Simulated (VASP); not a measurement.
```
CELL_PARAMETERS angstrom
      3.73414     0.00000     0.00000
      0.00000     3.73414     0.00000
      0.00000     0.00000     6.16251
ATOMIC_POSITIONS crystal
  Bi 0.00000 0.50000 0.78941
  Bi 0.50000 0.00000 0.21059
  O  0.00000 0.00000 0.00000
  O  0.50000 0.50000 0.00000
  F  0.50000 0.00000 0.64985
  F  0.00000 0.50000 0.35015
```

Method: PBEsol GGA, VASP's PBE PAW potentials (set 64) (plane waves; VASP). Settings: 520 eV cut-off, Gaussian smearing of 0.050 eV, potentials Bi_d O F.

Unless said otherwise, spin-orbit coupling is left out, though it shifts the bands of the heavy elements here.

### Question
Give the energies of bands 19 to 32 at the high-symmetry points, in eV from the valence-band maximum.

### Answer

```tsv
band	Γ	X	M	Z	R	A
19	-2.94	-3.05	-3.93	-3.40	-3.22	-2.86
20	-2.47	-3.05	-3.93	-3.01	-3.22	-2.86
21	-2.47	-2.91	-3.74	-3.01	-2.93	-2.84
22	-2.40	-2.91	-3.74	-2.07	-2.93	-2.84
23	-2.40	-2.23	-1.62	-2.07	-2.37	-2.18
24	-2.16	-2.23	-1.62	-1.67	-2.37	-2.18
25	-1.64	-1.95	-0.91	-1.65	-1.67	-1.99
26	-1.03	-1.95	-0.91	-1.02	-1.67	-1.99
27	-1.03	-0.30	-0.30	-1.02	-0.44	-0.30
28	-0.48	-0.30	-0.30	0.00	-0.44	-0.30
29	3.75	4.26	4.44	3.16	4.03	4.35
30	4.68	4.26	4.44	4.17	4.03	4.35
31	5.79	6.32	6.82	5.98	6.40	6.37
32	5.79	6.32	6.82	5.98	6.45	6.37
```

The gap is direct, 3.16 eV, from the valence maximum at Z to the conduction minimum at Z.

The structure comes from a computed database's BiOF entry (P4/nmm); how it stands against other phases isn't given here. It was relaxed first.
